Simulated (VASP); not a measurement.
# CsGe (Fm-3m) in VASP: single point with PBE

Aim: the single point of CsGe with PBE.

Everything below comes from runs of VASP 6.6.1. Logs are shortened: lines on timing, memory, paths and dates and some standing lists are left out, and cuts for length are marked.

## Step 1: The cell of the first run

The structure is cubic, space group Fm-3m (No. 225). Conventional cell: a = 6.269 Å, b = 6.269 Å, c = 6.269 Å, α = 90.00°, β = 90.00°, γ = 90.00°. Within 4.1 Å of Cs (site symmetry m-3m) lie 6 Ge at 3.13 Å. Ge (site symmetry m-3m) has 6 Cs at 3.13 Å within 4.1 Å.

## Step 2: Single point, PBE

The input, INCAR:

```
ALGO     = Normal         # electronic algorithm
EDIFF    = 1E-6           # SCF threshold, eV
ENCUT    = 500            # plane-wave cutoff, eV
GGA      = PE             # functional
GGA_COMPAT= F            
ISIF     = 2              # what is computed and relaxed
ISMEAR   = -1             # smearing method
LASPH    = T              # aspherical terms in the spheres
LCHARG   = T              # write CHGCAR
LELF     = T              # ELF
LREAL    = F              # projectors in reciprocal space
LVHAR    = T            
LWAVE    = F              # write WAVECAR
NBANDS   = 18             # bands
NELM     = 120            # most SCF steps
PREC     = Accurate       # precision mode
SIGMA    = 0.1            # smearing width, eV
```

The input, KPOINTS:

```
k-points
0
Gamma
  9 9 9
```

The input, POSCAR:

```
CsGe
1.0
    0.0000000000      3.1343760000      3.1343760000
    3.1343760000      0.0000000000      3.1343760000
    3.1343760000      3.1343760000      0.0000000000
Cs Ge
1 1
Direct
    0.0000000000      0.0000000000      0.0000000000
    0.5000000000      0.5000000000      0.5000000000
```

Potentials or basis: VASP PAW PBE potentials, release 64 (Cs_sv, Ge_d).

Run with:

```bash
$ cat potpaw_PBE.64/Cs_sv/POTCAR potpaw_PBE.64/Ge_d/POTCAR > POTCAR
$ mpirun -np 1 vasp_std > vasp.out
```

OUTCAR:

```text
EDIFF = 1E-6
   ENCUT = 500
   GGA = PE
   ISIF = 2
   ISMEAR = -1
   LASPH = T
   LREAL = F
   NELM = 120
   PREC = Accurate

 ion  position               nearest neighbor table
   1  0.000  0.000  0.000-
   2  0.500  0.500  0.500-

  LATTYP: Found a face centered cubic cell.
 ALAT       =     6.2687520000

  Lattice vectors:

 A1 = (   0.0000000000,   3.1343760000,   3.1343760000)
 A2 = (   3.1343760000,   0.0000000000,   3.1343760000)
 A3 = (   3.1343760000,   3.1343760000,   0.0000000000)

Analysis of symmetry for initial positions (statically):
=====================================================================
 Subroutine PRICEL returns:
 Original cell was already a primitive cell.

 Routine SETGRP: Setting up the symmetry group for a
 face centered cubic supercell.

 Subroutine GETGRP returns: Found 48 space group operations
 (whereof 48 operations were pure point group operations)
 out of a pool of 48 trial point group operations.

The static configuration has the point symmetry O_h .

Analysis of symmetry for dynamics (positions and initial velocities):
=====================================================================
 Subroutine PRICEL returns:
 Original cell was already a primitive cell.

 Routine SETGRP: Setting up the symmetry group for a
 face centered cubic supercell.

 Subroutine GETGRP returns: Found 48 space group operations
 (whereof 48 operations were pure point group operations)
 out of a pool of 48 trial point group operations.

The dynamic configuration has the point symmetry O_h .

 Subroutine INISYM returns: Found 48 space group operations
 (whereof 48 operations are pure point group operations),
 and found     1 'primitive' translations

----------------------------------------------------------------------------------------

                                     Primitive cell

  volume of cell :      61.5862

  direct lattice vectors                    reciprocal lattice vectors
     0.000000000  3.134376000  3.134376000    -0.159521385  0.159521385  0.159521385
     3.134376000  0.000000000  3.134376000     0.159521385 -0.159521385  0.159521385
     3.134376000  3.134376000  0.000000000     0.159521385  0.159521385 -0.159521385

  length of vectors
     4.432677049  4.432677049  4.432677049     0.276299143  0.276299143  0.276299143

  position of ions in fractional coordinates (direct lattice)
     0.000000000  0.000000000  0.000000000
     0.500000000  0.500000000  0.500000000

  ion indices of the primitive-cell ions
   primitive index   ion index
                 1           1
                 2           2

----------------------------------------------------------------------------------------

 KPOINTS: k-points

Automatic generation of k-mesh.
 Grid dimensions read from file:
 generate k-points for:    9    9    9

 Generating k-lattice:

  Cartesian coordinates                     Fractional coordinates (reciprocal lattice)
    -0.017724598  0.017724598  0.017724598     0.111111111  0.000000000  0.000000000
     0.017724598 -0.017724598  0.017724598     0.000000000  0.111111111  0.000000000
     0.017724598  0.017724598 -0.017724598     0.000000000  0.000000000  0.111111111

  Length of vectors
     0.030699905  0.030699905  0.030699905

  Shift w.r.t. Gamma in fractional coordinates (k-lattice)
     0.000000000  0.000000000  0.000000000

 Subroutine IBZKPT returns following result:
 ===========================================

 Found     35 irreducible k-points:

 Following reciprocal coordinates:
            Coordinates               Weight
  0.000000  0.000000  0.000000      1.000000
  0.111111  0.000000  0.000000      8.000000
  0.222222  0.000000  0.000000      8.000000
  0.333333  0.000000  0.000000      8.000000
  0.444444  0.000000  0.000000      8.000000
  0.111111  0.111111  0.000000      6.000000
[... 16 lines left out ...]
 -0.333333  0.333333  0.000000     12.000000
  0.444444  0.444444  0.000000      6.000000
 [... further k-points ...]
   k-points           NKPTS =     35   k-points in BZ     NKDIM =     35   number of bands    NBANDS=     18
   number of dos      NEDOS =    301   number of ions     NIONS =      2
   total plane-waves  NPLWV =  32768
   dimension x,y,z NGX =    32 NGY =   32 NGZ =   32
   dimension x,y,z NGXF=    64 NGYF=   64 NGZF=   64
   ions per type =               1   1
   NGX,Y,Z   is equivalent  to a cutoff of  12.00, 12.00, 12.00 a.u.
   NGXF,Y,Z  is equivalent  to a cutoff of  24.00, 24.00, 24.00 a.u.
 SYSTEM =  unknown system
   PREC   = accura    normal or accurate (medium, high low for compatibility)
   ISTART =      0    job   : 0-new  1-cont  2-samecut
   ICHARG =      2    charge: 1-file 2-atom 10-const
   ISPIN  =      1    spin polarized calculation?
   LNONCOLLINEAR =      F non collinear calculations
   LSORBIT =      F    spin-orbit coupling
   LASPH  =      T    aspherical Exc in radial PAW
   ENCUT  =  500.0 eV  36.75 Ry    6.06 a.u.   8.08  8.08  8.08*2*pi/ulx,y,z
   NELM   =    120;   NELMIN=  2; NELMDL= -5     # of ELM steps
   EDIFF  = 0.1E-05   stopping-criterion for ELM
   LREAL  =      F    real-space projection
   EDIFFG = 0.1E-04   stopping-criterion for IOM
   NSW    =      0    number of steps for IOM
   IBRION =     -1    ionic relax: 0-MD 1-quasi-New 2-CG
   NFREE  =      0    steps in history (QN), initial steepest desc. (CG)
   ISIF   =      2    stress and relaxation
   ISYM   =      2    0-nonsym 1-usesym 2-fastsym
   POTIM  = 0.5000    time-step for ionic-motion
   TEBEG  =    0.0;   TEEND  =   0.0 temperature during run
   PSTRESS=    0.0 pullay stress
   NELECT =      23.0000    total number of electrons
   NUPDOWN=      -1.0000    fix difference up-down
   EMIN   =  10.00;   EMAX   =-10.00  energy-range for DOS
   EFERMI =   0.00;   METHOD = LEGACY
   ISMEAR =    -1;   SIGMA  =   0.10  broadening in eV -4-tet -1-fermi 0-gaus
   EFERMI_NEDOS =   21; number of points for ismear=-14 and -15
   IALGO  =     38    algorithm
   IMIX   =      4    mixing-type and parameters
     AMIX     =   0.40;   BMIX     =  1.00
     AMIX_MAG =   1.60;   BMIX_MAG =  1.00
  volume/ion in A,a.u.               =      30.79       207.80
  Fermi-wavevector in a.u.,A,eV,Ry     =   1.178935  2.227863 18.910555  1.389887
  Thomas-Fermi vector in A             =   2.315255
   LORBIT       =      0    0 simple, 1 ext, 2 COOP (PROOUT), +10 PAW based schemes
   GGA     = PE    functional components
   LHFCALC =     F    Hartree Fock is set to
   AEXX    =    0.0000 exact exchange contribution
   IVDW    =     0    specifies the selected vdW correction
   LEPSILON=     F    determine dielectric tensor
   LRPA    =     F    only Hartree local field effects (RPA)
 non-spin polarized calculation
  energy-cutoff  :      500.00
  volume of cell :       61.59
 maximum number of plane-waves:      1584
   NGX = 17   NGY = 17   NGZ = 17

 number of electron      23.0000001 magnetization

 Free energy of the ion-electron system (eV)
  ---------------------------------------------------
  ext. energy  EPLUGINS =         0.00000000
  ---------------------------------------------------
  free energy    TOTEN  =        -2.69190829 eV

  energy without entropy =       -2.61332678  energy(sigma->0) =       -2.65261753

 E-fermi :   3.8786     XC(G=0):  -9.4417

 val. band max:        3.8169637887   @ k =  -0.3333   0.1111   0.0000
 cond. band min:       3.9246658072   @ k =  -0.4444   0.2222   0.1111
 fundamental gap:      0.1077020185
 Fermi energy:         3.8786301774

 k-point     1 :       0.0000    0.0000    0.0000
  band No.  band energies     occupation
      1     -20.5956      2.00000
      2     -20.5956      2.00000
      3     -20.5867      2.00000
      4     -20.5867      2.00000
      5     -20.5867      2.00000
      6     -18.2862      2.00000
[... 10 lines left out ...]
     17       8.4138      0.00000
     18       8.4138      0.00000

 k-point     2 :       0.1111    0.0000    0.0000
  band No.  band energies     occupation
      1     -20.5957      2.00000
      2     -20.5957      2.00000
      3     -20.5867      2.00000
      4     -20.5867      2.00000
      5     -20.5867      2.00000
      6     -18.2694      2.00000
[... 10 lines left out ...]
     17       9.1047      0.00000
     18       9.1047      0.00000

 k-point     3 :       0.2222    0.0000    0.0000
  band No.  band energies     occupation
      1     -20.5960      2.00000
      2     -20.5960      2.00000
      3     -20.5866      2.00000
      4     -20.5863      2.00000
      5     -20.5863      2.00000
      6     -18.2261      2.00000
[... 10 lines left out ...]
     17      10.6352      0.00000
     18      10.6503      0.00000

 k-point     4 :       0.3333    0.0000    0.0000
  band No.  band energies     occupation
      1     -20.5964      2.00000
      2     -20.5964      2.00000
      3     -20.5865      2.00000
      4     -20.5858      2.00000
      5     -20.5858      2.00000
      6     -18.1758      2.00000
[... 375 lines left out ...]
      4     -20.5850      2.00000
      5     -20.5848      2.00000
      6     -18.0852      2.00000
[... 10 lines left out ...]
     17      11.6392      0.00000
     18      12.1181      0.00000

 k-point    23 :      -0.3333    0.3333    0.0000
  band No.  band energies     occupation
      1     -20.6042      2.00000
      2     -20.5959      2.00000
      3     -20.5864      2.00000
      4     -20.5855      2.00000
      5     -20.5850      2.00000
      6     -18.0925      2.00000
[... 10 lines left out ...]
     17      11.1463      0.00000
     18      13.3213      0.00000

 k-point    24 :       0.4444    0.4444    0.0000
  band No.  band energies     occupation
      1     -20.6098      2.00000
      2     -20.5947      2.00000
      3     -20.5876      2.00000
      4     -20.5846      2.00000
      5     -20.5846      2.00000
      6     -18.0812      2.00000
[... 10 lines left out ...]
     17      11.8933      0.00000
     18      11.8933      0.00000

 [... further k-points ...]

------------------------ aborting loop because EDIFF is reached ----------------------------------------

  FORCE on cell =-STRESS in cart. coord.  units (eV):
  Direction    XX          YY          ZZ          XY          YZ          ZX
  --------------------------------------------------------------------------------------
  -------------------------------------------------------------------------------------
  Total        4.2041592      4.2041592      4.2041592     -0.0000000     -0.0000000      0.0000000
  in kB      109.3720778    109.3720778    109.3720778     -0.0000000     -0.0000000      0.0000000
  external PRESSURE =     109.3720778 kB  Pullay stress =       0.0000000 kB

 VOLUME and BASIS-vectors are now :
 -----------------------------------------------------------------------------
  energy-cutoff  :      500.00
  volume of cell :       61.59
      direct lattice vectors                 reciprocal lattice vectors
     0.000000000  3.134376000  3.134376000    -0.159521385  0.159521385  0.159521385
     3.134376000  0.000000000  3.134376000     0.159521385 -0.159521385  0.159521385
     3.134376000  3.134376000  0.000000000     0.159521385  0.159521385 -0.159521385

 POSITION                                       TOTAL-FORCE (eV/Angst)
 -----------------------------------------------------------------------------------
      0.00000      0.00000      0.00000         0.000000      0.000000      0.000000
      3.13438      3.13438      3.13438        -0.000000     -0.000000      0.000000
 -----------------------------------------------------------------------------------
    total drift:                                0.000000     -0.000000      0.000000

  FREE ENERGIE OF THE ION-ELECTRON SYSTEM (eV)
  ---------------------------------------------------
  free  energy   TOTEN  =        -2.6919082936 eV

  energy  without entropy=       -2.6133267758  energy(sigma->0) =       -2.65261753
```

Run time: 28 s. Hardware: 1 thread of AMD EPYC 7R13 (Zen 3), shared host; peak memory 0.16 GiB.

Results:

```
Free energy            : -2.6919 eV
Pressure               : 10.9 GPa
Band gap on the k mesh : zero (an odd number of electrons rules out a gap without spin polarisation)
```

Caveat: the cell stands under pressure; spin-orbit coupling is left out, which moves the levels of the heavy elements.
